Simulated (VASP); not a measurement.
Consider the following.

```yaml
crystal:
  lattice:
    - [0.00000, 8.84103, -0.02416]
    - [4.35686, 0.00000, 0.00000]
    - [0.00000, -5.71847, -8.35096]
  atoms:
    - { symbol: Ag, position: [0.50000, 0.48941, 0.75000] }
    - { symbol: Ag, position: [0.50000, 0.51059, 0.25000] }
    - { symbol: Te, position: [0.30287, 0.97982, 0.29694] }
    - { symbol: Te, position: [0.69713, 0.97982, 0.20306] }
    - { symbol: Te, position: [0.69713, 0.02018, 0.70306] }
    - { symbol: Te, position: [0.30287, 0.02018, 0.79694] }
    - { symbol: Te, position: [0.81097, 0.57502, 0.04913] }
    - { symbol: Te, position: [0.18903, 0.57502, 0.45087] }
    - { symbol: Te, position: [0.18903, 0.42498, 0.95087] }
    - { symbol: Te, position: [0.81097, 0.42498, 0.54913] }
    - { symbol: Au, position: [0.00000, 0.00000, 0.00000] }
    - { symbol: Au, position: [0.00000, 0.00000, 0.50000] }
```

The numbers are results of PBEsol GGA, VASP's PBE PAW potentials (set 64) (plane waves; VASP), not measurements. Numerical set-up: 400 eV cut-off, 5×8×4 Γ-centred mesh, tetrahedra with Blöchl corrections, potentials Ag Te Au.

The cores are frozen, which limits the accuracy of field gradients.

Task: Give the principal components of the electric field gradient (V/Å²) and the asymmetry η at each nucleus, with the components labelled so that |Vzz| ≥ |Vxx| ≥ |Vyy|.

Result: 
```json
[
 {"atom": "Ag1", "Vxx": "41.8", "Vyy": "25.7", "Vzz": "-67.5", "η": "0.24"},
 {"atom": "Ag2", "Vxx": "41.8", "Vyy": "25.7", "Vzz": "-67.5", "η": "0.24"},
 {"atom": "Te3", "Vxx": "386.7", "Vyy": "2.2", "Vzz": "-388.9", "η": "0.99"},
 {"atom": "Te4", "Vxx": "386.7", "Vyy": "2.2", "Vzz": "-388.9", "η": "0.99"},
 {"atom": "Te5", "Vxx": "386.7", "Vyy": "2.2", "Vzz": "-388.9", "η": "0.99"},
 {"atom": "Te6", "Vxx": "386.7", "Vyy": "2.2", "Vzz": "-388.9", "η": "0.99"},
 {"atom": "Te7", "Vxx": "262.3", "Vyy": "56.7", "Vzz": "-319.0", "η": "0.64"},
 {"atom": "Te8", "Vxx": "262.3", "Vyy": "56.7", "Vzz": "-319.0", "η": "0.64"},
 {"atom": "Te9", "Vxx": "262.3", "Vyy": "56.7", "Vzz": "-319.0", "η": "0.64"},
 {"atom": "Te10", "Vxx": "262.3", "Vyy": "56.7", "Vzz": "-319.0", "η": "0.64"},
 {"atom": "Au11", "Vxx": "-195.1", "Vyy": "-118.7", "Vzz": "313.8", "η": "0.24"},
 {"atom": "Au12", "Vxx": "-195.1", "Vyy": "-118.7", "Vzz": "313.8", "η": "0.24"}
]
```

The compound is AgTe4Au in the sg13 structure. It was relaxed first.
